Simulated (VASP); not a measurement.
# YSb under strain, part 3 of 4

Aim: follow the pressure of YSb through compression, expansion and shear. All runs use LDA. Left out of this account: 1 further run (fields: a reference on another mesh). The start is a cell from a database of measured crystal structures.

VASP 6.6.1; LDA; plane waves and PAW (Y_sv, Sb).

Still holding for the runs below: Spin-orbit coupling is off here; with elements this heavy it splits and shifts levels by tenths of an eV or more.

So far, pressure (GPa): step 2 (bands, cell as listed) -3.12; step 3 (cell volume +4.0 %) -5.16; step 4 (cell volume +8.0 %) -6.80.

## 5. Bands, sheared, principal strains -2.5, +0.2, +2.4 %

The cell is sheared at fixed volume, which lowers its symmetry.

Input file INCAR:

```
SYSTEM = YSb
PREC = Accurate
ENCUT = 400
EDIFF = 1E-06
NELM = 100
ISMEAR = -1
SIGMA = 0.05
LREAL = .FALSE.
ALGO = Normal
GGA = CA
NBANDS = 20
LASPH = .TRUE.
LORBIT = 11
LWAVE = .FALSE.
LCHARG = .FALSE.
KPAR = 2
```

Input file POSCAR:

```
YSb
1.0
    0.0578110000      3.1089130000      3.0989020000
    3.1693800000      0.0223360000      3.1343770000
    3.0941810000      3.0691890000      0.0975340000
Y Sb
1 1
Direct
    0.5000000000      0.5000000000      0.5000000000
    0.0000000000      0.0000000000      0.0000000000
```

Input file KPOINTS:

```
Automatic mesh
0
Gamma
11 11 11
0 0 0
```

Input file KPOINTS_OPT:

```
Line mode
16
Line-mode
Reciprocal
  0.00000000  -0.50000000   0.00000000 X
  0.00000000   0.00000000   0.00000000 GAMMA

  0.00000000   0.00000000   0.00000000 GAMMA
  0.50000000   0.50000000   0.50000000 Y

  0.50000000   0.00000000   0.50000000 L
  0.00000000   0.00000000   0.00000000 GAMMA

  0.00000000   0.00000000   0.00000000 GAMMA
 -0.50000000   0.00000000   0.00000000 Z

 -0.50000000  -0.50000000   0.00000000 N
  0.00000000   0.00000000   0.00000000 GAMMA

  0.00000000   0.00000000   0.00000000 GAMMA
  0.00000000   0.50000000   0.50000000 M

  0.00000000   0.00000000   0.50000000 R
  0.00000000   0.00000000   0.00000000 GAMMA
```

The projector-augmented-wave data sets are Y_sv and Sb (LDA family, release 64).

Launch:

```
> mpirun -np 2 vasp_std
```

The program printed:

```text
[... set-up lines as in an earlier step ...]
 entering main loop
       N       E                     dE             d eps       ncg     rms          rms(c)
DAV:   1     0.494427164812E+02    0.49443E+02   -0.55710E+03 26824   0.566E+02
DAV:   2    -0.112696599835E+02   -0.60712E+02   -0.57599E+02 35168   0.155E+02
DAV:   3    -0.149259790908E+02   -0.36563E+01   -0.35935E+01 39480   0.267E+01
DAV:   4    -0.150441802411E+02   -0.11820E+00   -0.11793E+00 33816   0.431E+00
DAV:   5    -0.150462281254E+02   -0.20479E-02   -0.20477E-02 33064   0.540E-01    0.255E+01
DAV:   6    -0.142757775654E+02    0.77045E+00   -0.39875E-01 28604   0.411E+00    0.183E+01
DAV:   7    -0.142216392036E+02    0.54138E-01   -0.27431E-01 34796   0.319E+00    0.397E+00
DAV:   8    -0.141946715256E+02    0.26968E-01   -0.87665E-02 28048   0.185E+00    0.586E-01
DAV:   9    -0.141923565072E+02    0.23150E-02   -0.69544E-03 28988   0.541E-01    0.347E-01
DAV:  10    -0.141923979034E+02   -0.41396E-04   -0.45688E-04 33760   0.125E-01    0.317E-01
DAV:  11    -0.141923820562E+02    0.15847E-04   -0.89688E-05 29640   0.634E-02    0.218E-02
DAV:  12    -0.141923820092E+02    0.47030E-07   -0.60478E-06 30296   0.142E-02
   1 F= -.14192382E+02 E0= -.14190969E+02  d E =-.282571E-02
 Start KPOINTS_OPT (optional k-point list driver)
k-point batch [1-112\112]
       N       E                     dE             ncg
DAV:   1     0.401958531438E+04   -0.35489E+05     4504
DAV:   2    -0.266542247213E+04   -0.66850E+04     6136
DAV:   3    -0.302219083010E+04   -0.35677E+03     6384
DAV:   4    -0.303722446646E+04   -0.15034E+02     5732
DAV:   5    -0.303741710627E+04   -0.19264E+00     5676
DAV:   6    -0.303742203023E+04   -0.49240E-02     5856
DAV:   7    -0.303742215411E+04   -0.12388E-03     5652
DAV:   8    -0.303742215930E+04   -0.51949E-05     4404
DAV:   9    -0.303742215951E+04   -0.20812E-06     3508
```

It took 8.6 min on 2 MPI ranks of AMD EPYC 7R43, shared host; peak memory 1.6 GiB; 17 min of CPU time.

Parts of OUTCAR (step 5):

```text
   k-points           NKPTS =    666   k-points in BZ     NKDIM =    666   number of bands    NBANDS=     20

   ENCUT  =  400.0 eV  29.40 Ry    5.42 a.u.   7.16  7.27  7.11*2*pi/ulx,y,z

   NELECT =      16.0000    total number of electrons

 E-fermi :   5.0988

 k-point     1 :       0.0000    0.0000    0.0000
  band No.  band energies     occupation
      1     -37.5327      2.00000
      2     -17.6257      2.00000
      3     -17.6221      2.00000
      4     -17.6171      2.00000
      5      -4.8373      2.00000
      6       5.6723      0.00002
      7       5.8203      0.00000
      8       5.9477      0.00000
      9       6.0242      0.00000
     10       6.0841      0.00000
    ...

  Total       -1.4267962     -1.0851479     -0.9151373      0.0430489     -0.1817585     -0.3910069
  in kB      -39.0336313    -29.6869757    -25.0359031      1.1777115     -4.9724661    -10.6969854
  external PRESSURE =     -31.2521700 kB  Pullay stress =       0.0000000 kB

 POSITION                                       TOTAL-FORCE (eV/Angst)
 -----------------------------------------------------------------------------------
      3.16069      3.10022      3.16541         0.000000     -0.000000      0.000000
      0.00000      0.00000      0.00000        -0.000000      0.000000     -0.000000
 -----------------------------------------------------------------------------------
    total drift:                                0.000000     -0.000000      0.000000

  FREE ENERGIE OF THE ION-ELECTRON SYSTEM (eV)
  ---------------------------------------------------
  free  energy   TOTEN  =       -14.1923820092 eV

  energy  without entropy=      -14.1895563025  energy(sigma->0) =      -14.19096916

[... 15 further parts left out ...]
```

The path and its labels are those of the sheared lattice, so a letter need not mean the same point as in the unstrained cell.

Numbers from this step:

* SCF cycles: 12
* irreducible k-points: 666
* symmetry operations: 2
* free energy (TOTEN): -14.19 eV
* energy at zero smearing: -14.19 eV
* Fermi energy: 5.099 eV
* pressure: -3.125 GPa

The electronic bands at the labelled points (eV, zero at the Fermi level; # counts the bands kept):

| point | #1 | #2 | #3 | #4 | #5 | #6 | #7 | #8 |
| --- | --- | --- | --- | --- | --- | --- | --- | --- |
| X | -8.48 | -4.27 | -1.88 | -1.64 | 2.58 | 2.86 | 3.16 | 3.45 |
| 0.47 of the way | -9.26 | -2.61 | -1.23 | -1.00 | 1.75 | 1.85 | 1.98 | 4.49 |
| Γ | -9.94 | 0.57 | 0.72 | 0.85 | 0.93 | 0.99 | 1.20 | 1.65 |
| 0.47 of the way | -9.41 | -2.26 | -0.97 | -0.78 | 1.64 | 1.76 | 1.83 | 4.04 |
| Y | -8.51 | -4.29 | -1.80 | -1.61 | 2.62 | 2.82 | 3.07 | 3.52 |
| jump to L | -8.77 | -2.88 | -0.95 | -0.52 | -0.52 | 2.50 | 2.83 | 3.46 |
| 0.47 of the way | -9.17 | -2.73 | -0.79 | -0.41 | 0.04 | 2.09 | 3.23 | 3.41 |
| Γ | -9.94 | 0.57 | 0.72 | 0.85 | 0.93 | 0.99 | 1.20 | 1.65 |
| 0.53 of the way | -9.24 | -2.54 | -1.31 | -1.07 | 1.73 | 1.79 | 1.96 | 4.51 |
| Z | -8.43 | -4.24 | -1.97 | -1.74 | 2.70 | 2.82 | 3.24 | 3.34 |
| jump to N | -8.75 | -2.87 | -0.79 | -0.73 | -0.51 | 2.48 | 2.77 | 3.50 |
| 0.53 of the way | -9.29 | -2.47 | -0.57 | -0.52 | 0.22 | 1.99 | 3.10 | 3.11 |
| Γ | -9.94 | 0.57 | 0.72 | 0.85 | 0.93 | 0.99 | 1.20 | 1.65 |
| 0.47 of the way | -9.32 | -2.45 | -0.56 | -0.39 | 0.19 | 2.01 | 3.01 | 3.10 |
| M | -8.78 | -2.92 | -0.80 | -0.59 | -0.51 | 2.48 | 2.79 | 3.47 |
| jump to R | -8.37 | -4.21 | -2.02 | -1.90 | 2.79 | 2.94 | 3.21 | 3.23 |
| 0.47 of the way | -9.21 | -2.44 | -1.34 | -1.22 | 1.74 | 1.76 | 1.87 | 4.56 |
| Γ | -9.94 | 0.57 | 0.72 | 0.85 | 0.93 | 0.99 | 1.20 | 1.65 |

Of the projections kept (Y, Sb), the largest for each band there; the rest of the weight can lie on other orbitals:

| point | #1 | #2 | #3 | #4 | #5 | #6 | #7 | #8 |
| --- | --- | --- | --- | --- | --- | --- | --- | --- |
| X | Sb 0.88 | Sb 0.52 | Y 0.54 | Y 0.54 | Y 0.98 | Y 0.98 | Y 0.97 | Y 0.62 |
| Γ | Sb 0.88 | Sb 0.78 | Sb 0.79 | Y 0.95 | Sb 0.81 | Y 0.95 | Y 0.96 | Y 0.94 |
| Y | Sb 0.88 | Sb 0.51 | Y 0.54 | Y 0.54 | Y 0.98 | Y 0.98 | Y 0.96 | Y 0.61 |
| L | Sb 0.88 | Sb 0.52 | Sb 0.63 | Y 0.94 | Sb 0.66 | Y 0.94 | Y 0.87 | Y 1.00 |
| Γ | Sb 0.88 | Sb 0.78 | Sb 0.79 | Y 0.95 | Sb 0.81 | Y 0.95 | Y 0.96 | Y 0.94 |
| Z | Sb 0.88 | Sb 0.52 | Y 0.54 | Y 0.53 | Y 0.98 | Y 0.98 | Y 0.97 | Y 0.64 |

The electronic bands as a text plot (rows in eV, shown from -8.0 to 6.6 only):

```
    6.3 |**     *     **     *  *     **        *  * *    *  *
    5.7 | ****     ****    *       *****   *  *           *** *
    5.1 |  *  *   *  *  * *   *   *  *  * *       *   *  *  *
    4.5 | * *  * *  * *  *     * *  * *  *     *       **  * * *
    3.8 |*   *  *  *   * ***    *  *   *****    **    *****  *  *
    3.2 |*             *******         *******     *******    *
    2.6 |**   *   *   ****   **   *   *****  **   **   *****   *
    2.0 |  **  * *  **    ****** *  **     ***** ******    **   *
    1.4 |    *******          ******           ****          ****
    0.8 |      ***           *****            ******           **
    0.2 |     ** **        ***** *         ***** ** **         **
   -0.4 |    **   **    ********  **    ********   *******    **
   -1.0 |  ****   ****  ****      ***   ****  *   *   ****   **
   -1.6 |*** *     * ***     *     * ***           *      ***
   -2.2 |                   *          *    **      *     *  *
   -2.8 |   *       *   ****        *   ****         *****  *
   -3.4 |  *         *               *                     *
   -4.1 |**           **              **                  *
   -4.7 |
   -5.3 |
   -5.9 |
   -6.5 |
   -7.1 |
   -7.7 |
         X      Γ     Y|L       Γ      Z|N      Γ       M|R     Γ
```

 The pressure is -3.13 GPa, and the symmetry operations fall from 48 to 2.

## 6. Bands, volume times 0.96

The cell is compressed evenly, with fractional positions held.

INCAR is that of step 5.

Input file POSCAR:

```
YSb
1.0
    0.0000000000      3.0405928664      3.0405928664
    3.0405928664      0.0000000000      3.0405928664
    3.0405928664      3.0405928664      0.0000000000
Y Sb
1 1
Direct
    0.5000000000      0.5000000000      0.5000000000
    0.0000000000      0.0000000000      0.0000000000
```

KPOINTS is that of step 5.

Input file KPOINTS_OPT:

```
Line mode
16
Line-mode
Reciprocal
  0.00000000   0.00000000   0.00000000 GAMMA
  0.50000000   0.00000000   0.50000000 X

  0.50000000   0.00000000   0.50000000 X
  0.50000000   0.25000000   0.75000000 W

  0.50000000   0.25000000   0.75000000 W
  0.37500000   0.37500000   0.75000000 K

  0.37500000   0.37500000   0.75000000 K
  0.00000000   0.00000000   0.00000000 GAMMA

  0.00000000   0.00000000   0.00000000 GAMMA
  0.50000000   0.50000000   0.50000000 L

  0.50000000   0.50000000   0.50000000 L
  0.62500000   0.25000000   0.62500000 U

  0.62500000   0.25000000   0.62500000 U
  0.50000000   0.25000000   0.75000000 W

  0.50000000   0.25000000   0.75000000 W
  0.50000000   0.50000000   0.50000000 L

  0.50000000   0.50000000   0.50000000 L
  0.37500000   0.37500000   0.75000000 K

  0.62500000   0.25000000   0.62500000 U
  0.50000000   0.00000000   0.50000000 X
```

Launch:

```
> mpirun -np 2 vasp_std
```

The program printed:

```text
[... set-up lines as in an earlier step ...]
 entering main loop
       N       E                     dE             d eps       ncg     rms          rms(c)
DAV:   1     0.501724493064E+02    0.50172E+02   -0.55580E+03  2272   0.569E+02
DAV:   2    -0.112599242801E+02   -0.61432E+02   -0.58218E+02  2988   0.157E+02
DAV:   3    -0.149065403874E+02   -0.36466E+01   -0.35864E+01  3256   0.268E+01
DAV:   4    -0.150173103155E+02   -0.11077E+00   -0.11058E+00  2812   0.431E+00
DAV:   5    -0.150194634075E+02   -0.21531E-02   -0.21529E-02  2768   0.564E-01    0.274E+01
DAV:   6    -0.143095154953E+02    0.70995E+00   -0.38042E-01  2384   0.402E+00    0.193E+01
DAV:   7    -0.142608764454E+02    0.48639E-01   -0.27225E-01  2912   0.320E+00    0.363E+00
DAV:   8    -0.142331632313E+02    0.27713E-01   -0.83723E-02  2336   0.184E+00    0.539E-01
DAV:   9    -0.142318893856E+02    0.12738E-02   -0.66248E-03  2464   0.513E-01    0.314E-01
DAV:  10    -0.142319085662E+02   -0.19181E-04   -0.35722E-04  2876   0.104E-01    0.268E-01
DAV:  11    -0.142319029286E+02    0.56376E-05   -0.65094E-05  2472   0.542E-02    0.254E-02
DAV:  12    -0.142319034143E+02   -0.48567E-06   -0.27408E-06  2552   0.104E-02
   1 F= -.14231903E+02 E0= -.14230648E+02  d E =-.251037E-02
 Start KPOINTS_OPT (optional k-point list driver)
k-point batch [1-56\160]
       N       E                     dE             ncg
DAV:   1    -0.548962137536E+04   -0.27774E+05     2288
DAV:   2    -0.888599431617E+04   -0.33964E+04     2916
DAV:   3    -0.910558283961E+04   -0.21959E+03     3488
DAV:   4    -0.911126314241E+04   -0.56803E+01     2728
DAV:   5    -0.911137495806E+04   -0.11182E+00     2740
DAV:   6    -0.911137858549E+04   -0.36274E-02     2960
DAV:   7    -0.911137866585E+04   -0.80361E-04     2788
DAV:   8    -0.911137866931E+04   -0.34659E-05     2220
DAV:   9    -0.911137866942E+04   -0.10818E-06     1512
[...]
k-point batch [113-160\160]
       N       E                     dE             ncg
DAV:   1    -0.607795591151E+03   -0.26454E+05     1944
DAV:   2    -0.357778301659E+04   -0.29700E+04     2524
DAV:   3    -0.376595590648E+04   -0.18817E+03     2912
DAV:   4    -0.377185554818E+04   -0.58996E+01     2308
DAV:   5    -0.377202178870E+04   -0.16624E+00     2376
DAV:   6    -0.377202590440E+04   -0.41157E-02     2520
DAV:   7    -0.377202599378E+04   -0.89383E-04     2484
DAV:   8    -0.377202599643E+04   -0.26483E-05     1780
DAV:   9    -0.377202599659E+04   -0.16073E-06     1436
```

Run time: 1.8 min. Hardware: 2 MPI ranks; peak memory 0.32 GiB.

From OUTCAR (step 6):

```text
   ENCUT  =  400.0 eV  29.40 Ry    5.42 a.u.   7.01  7.01  7.01*2*pi/ulx,y,z

   NELECT =      16.0000    total number of electrons

 E-fermi :   5.4175

 k-point     1 :       0.0000    0.0000    0.0000
  band No.  band energies     occupation
      1     -37.0489      2.00000
      2     -17.1538      2.00000
      3     -17.1538      2.00000
      4     -17.1538      2.00000
      5      -4.6610      2.00000
      6       6.2433      0.00000
      7       6.2433      0.00000
      8       6.2433      0.00000
      9       6.4448      0.00000
     10       6.4448      0.00000
    ...

  Total       -0.2091098     -0.2091098     -0.2091098      0.0000000      0.0000000      0.0000000
  in kB       -5.9590918     -5.9590918     -5.9590918      0.0000000      0.0000000      0.0000000
  external PRESSURE =      -5.9590918 kB  Pullay stress =       0.0000000 kB

 POSITION                                       TOTAL-FORCE (eV/Angst)
 -----------------------------------------------------------------------------------
      3.04059      3.04059      3.04059         0.000000     -0.000000     -0.000000
      0.00000      0.00000      0.00000        -0.000000      0.000000      0.000000
 -----------------------------------------------------------------------------------
    total drift:                                0.000000      0.000000      0.000000

  FREE ENERGIE OF THE ION-ELECTRON SYSTEM (eV)
  ---------------------------------------------------
  free  energy   TOTEN  =       -14.2319034143 eV

  energy  without entropy=      -14.2293930461  energy(sigma->0) =      -14.23064823

[... 4 parts as in an earlier step ...]

[... 12 further parts left out ...]
```

This step gave:

- irreducible k-points: 56
- symmetry operations: 48
- free energy (TOTEN): -14.23 eV
- energy at zero smearing: -14.23 eV
- Fermi energy: 5.418 eV
- pressure: -0.5959 GPa

Electronic bands along the path, in eV, zero at the Fermi level; # counts the bands kept:

| point | #1 | #2 | #3 | #4 | #5 | #6 | #7 | #8 |
| --- | --- | --- | --- | --- | --- | --- | --- | --- |
| Γ | -10.08 | 0.83 | 0.83 | 0.83 | 1.03 | 1.03 | 1.03 | 1.73 |
| 0.53 of the way | -9.27 | -2.78 | -0.58 | -0.58 | -0.01 | 2.18 | 3.48 | 3.48 |
| X | -8.85 | -2.93 | -0.70 | -0.70 | -0.59 | 2.62 | 3.06 | 3.65 |
| 0.53 of the way | -8.72 | -2.82 | -1.82 | -1.72 | 0.93 | 2.85 | 3.34 | 3.65 |
| W | -8.60 | -2.47 | -2.47 | -2.32 | 2.36 | 2.36 | 2.89 | 3.65 |
| 0.47 of the way | -8.62 | -2.65 | -2.65 | -1.80 | 1.56 | 2.92 | 3.21 | 3.66 |
| K | -8.64 | -2.76 | -2.73 | -1.37 | 1.00 | 3.18 | 3.67 | 3.70 |
| 0.47 of the way | -9.08 | -2.99 | -1.58 | -1.53 | 1.80 | 2.67 | 2.98 | 3.11 |
| Γ | -10.08 | 0.83 | 0.83 | 0.83 | 1.03 | 1.03 | 1.03 | 1.73 |
| 0.47 of the way | -9.49 | -2.17 | -0.99 | -0.99 | 1.74 | 1.74 | 1.81 | 4.34 |
| L | -8.46 | -4.37 | -1.88 | -1.88 | 2.94 | 2.94 | 3.22 | 3.48 |
| 0.53 of the way | -8.52 | -3.84 | -2.20 | -1.71 | 2.08 | 2.93 | 3.05 | 4.63 |
| U | -8.64 | -2.76 | -2.73 | -1.37 | 1.00 | 3.18 | 3.67 | 3.70 |
| 0.47 of the way | -8.62 | -2.68 | -2.67 | -1.71 | 1.45 | 2.98 | 3.28 | 3.66 |
| W | -8.60 | -2.47 | -2.47 | -2.32 | 2.36 | 2.36 | 2.89 | 3.65 |
| 0.47 of the way | -8.54 | -3.68 | -2.23 | -1.76 | 2.30 | 2.40 | 3.26 | 4.65 |
| L | -8.46 | -4.37 | -1.88 | -1.88 | 2.94 | 2.94 | 3.22 | 3.48 |
| 0.47 of the way | -8.51 | -3.96 | -2.14 | -1.75 | 2.24 | 2.92 | 3.03 | 4.57 |
| K | -8.64 | -2.76 | -2.73 | -1.37 | 1.00 | 3.18 | 3.67 | 3.70 |
| jump to U | -8.64 | -2.76 | -2.73 | -1.37 | 1.00 | 3.18 | 3.67 | 3.70 |
| 0.47 of the way | -8.78 | -2.88 | -1.78 | -0.96 | 0.24 | 3.13 | 3.45 | 3.51 |
| X | -8.85 | -2.93 | -0.70 | -0.70 | -0.59 | 2.62 | 3.06 | 3.65 |

Of the projections kept (Y, Sb), the largest for each band there; the rest of the weight can lie on other orbitals:

| point | #1 | #2 | #3 | #4 | #5 | #6 | #7 | #8 |
| --- | --- | --- | --- | --- | --- | --- | --- | --- |
| Γ | Sb 0.88 | Sb 0.79 | Sb 0.79 | Sb 0.79 | Y 0.95 | Y 0.95 | Y 0.95 | Y 0.93 |
| X | Sb 0.87 | Sb 0.51 | Sb 0.63 | Sb 0.63 | Y 0.94 | Y 0.94 | Y 0.86 | Y 1.00 |
| W | Sb 0.87 | Y 0.52 | Y 0.52 | Sb 0.53 | Y 0.85 | Y 0.85 | Y 0.92 | Y 1.00 |
| K | Sb 0.87 | Y 0.51 | Y 0.51 | Sb 0.52 | Y 0.85 | Y 0.99 | Y 0.94 | Y 0.89 |
| Γ | Sb 0.88 | Sb 0.79 | Sb 0.79 | Sb 0.79 | Y 0.95 | Y 0.95 | Y 0.95 | Y 0.93 |
| L | Sb 0.87 | Sb 0.51 | Y 0.54 | Y 0.54 | Y 0.99 | Y 0.99 | Y 0.95 | Y 0.62 |

The electronic bands as a text plot (rows in eV, shown from -8.0 to 6.6 only):

```
    6.3 |  * *      *   **** ***  *  ** ***   ***      ***   *
    5.7 |     *    *       * *      *  *   ***       ***  *** *
    5.1 | *    ****       * * * *     **     *       *     **  **
    4.5 |*           *****     * ***    *   *** *******   ****
    3.8 |    **************          *   * *  *******  * *   ****
    3.2 |  ***  *****  *** ***  *   *    ********* **************
    2.6 | *    *********  ** ***        *****    ******* ***    *
    2.0 |******      **   * ******** ***    **   * **      *
    1.4 |*          *  * *    **** ***        * *           **
    0.8 |***       *    *        **            *              *
    0.2 |*****    *             ** *                           *
   -0.4 | * ******              *   *                           *
   -1.0 |  *      *           **    ***                       ***
   -1.6 |          *   ******* *     * **********   ********** *
   -2.2 |   *       ***   *** *            ***   ******* **** *
   -2.8 |    *************   *        *       **** *         ****
   -3.4 |                 ***          *     *      *       *
   -4.1 |                               ** **        *** ***
   -4.7 |                                 *             *
   -5.3 |
   -5.9 |
   -6.5 |
   -7.1 |
   -7.7 |
         Γ       X    W  K        Γ      L     U  W     L   K|U X
```

 The pressure is -0.60 GPa.

Of the bands kept, 4 cross the Fermi level on this path.

(Continued in part 4 of 4.)

[Lines on the potential files, build, host, timing and source positions are cut from VASP's logs without a mark.]

[Logs are printed without paths, hosts, clocks, repeated set-up lines and the standing remarks that a program may print on its own settings, such as how far it seeks lower states.]

[Hosts, paths, dates, database ids (printed as entryN), source tags and the programs' standing remarks are cut or masked in the printed files.]

[A measured line is paired with the nearest computed mode of its activity, which favours agreement.]

[In band tables of VASP the shares of atoms and orbitals are scaled to a sum of 1 inside the atoms' spheres.]
